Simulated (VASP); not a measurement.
# P (relaxed from the lonsdaleite structure, space group P6_3/mmc): computed properties

Method: PBEsol GGA, VASP's PBE PAW potentials (set 64) (plane waves; VASP 6.6.1).

| Property | Result |
|---|---|
| space group | P6_3/mmc (194) |
| cell | a = b = 3.241 Å, c = 11.374 Å, α = β = 90.00°, γ = 120.00° |
| volume per atom | 25.86 Å³/atom |
| band gap (over mesh and band path) | 1.40 eV |
| smallest direct gap (over mesh and band path) | 1.74 eV |
| band-edge character | indirect, K-Γ at 0.56 to Γ-M at 0.67 |
| density | 1.99 g/cm³ |
| optical Γ-point spectrum | 13i (×2, imaginary), 24, 434 (×2), 440 (×2), 543, 562 cm⁻¹ |

```
CELL_PARAMETERS angstrom
      3.24067     0.00000     0.00000
     -1.62034     2.80651     0.00000
      0.00000     0.00000    11.37402
ATOMIC_POSITIONS crystal
  P  0.33333 0.66667 0.05448
  P  0.66667 0.33333 0.55448
  P  0.66667 0.33333 0.94552
  P  0.33333 0.66667 0.44552
```

The structure was generated: P was put into the lonsdaleite type (P6_3/mmc), which need not be its known phase. It was relaxed first, which changed the volume by +67 % and turned the network into separate buckled layers. PBEsol has no dispersion term, so the layer spacing, and with it the volume and density, is uncertain. Symmetry was kept, so distortions that lower it aren't found.
